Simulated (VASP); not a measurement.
OSZICAR of a VASP run on BAs (zinc blende):

**OSZICAR**
```
       N       E                     dE             d eps       ncg     rms          rms(c)
DAV:   1     0.127347102659E+02    0.12735E+02   -0.39245E+03   560   0.890E+02
DAV:   2    -0.132249105227E+02   -0.25960E+02   -0.24964E+02   848   0.109E+02
DAV:   3    -0.136478658370E+02   -0.42296E+00   -0.42296E+00   616   0.180E+01
DAV:   4    -0.136486315056E+02   -0.76567E-03   -0.76567E-03   864   0.821E-01
DAV:   5    -0.136486318407E+02   -0.33512E-06   -0.33512E-06   608   0.117E-02    0.503E+00
DAV:   6    -0.130152391064E+02    0.63339E+00   -0.19771E+00   576   0.718E+00    0.242E+00
DAV:   7    -0.129346036047E+02    0.80636E-01   -0.21284E-01   792   0.282E+00    0.864E-01
DAV:   8    -0.129212773892E+02    0.13326E-01   -0.27070E-02   640   0.103E+00    0.115E-01
DAV:   9    -0.129212876606E+02   -0.10271E-04   -0.57120E-04   752   0.196E-01    0.614E-02
DAV:  10    -0.129212934806E+02   -0.58200E-05   -0.10956E-04   584   0.685E-02    0.158E-02
DAV:  11    -0.129212946115E+02   -0.11309E-05   -0.15339E-06   832   0.128E-02    0.135E-02
DAV:  12    -0.129212944258E+02    0.18571E-06   -0.96662E-07   616   0.512E-03    0.146E-03
DAV:  13    -0.129212944264E+02   -0.60726E-09   -0.22706E-08   616   0.153E-03
   1 F= -.12921294E+02 E0= -.12921294E+02  d E =-.129213E+02
```

Question: Which electronic solver shows in the log?

Answer: It is blocked Davidson (ALGO = Normal, or the opening steps of other solvers). The INCAR had ALGO = Normal.

Question: Can the final energy be trusted as converged?

Answer: Self-consistency was reached. It stopped with EDIFF = 1E-8, NELM = 100, NSW = 30 and EDIFFG = -0.001 after 1 ionic step (LDA (Ceperley-Alder, Perdew-Zunger), plane waves, VASP's LDA PAW potentials (set 64)).

The compound is BAs in the zinc blende structure. This cell is one point of a volume scan, at 1.02 of the reference volume. The start is the result of an earlier pass.
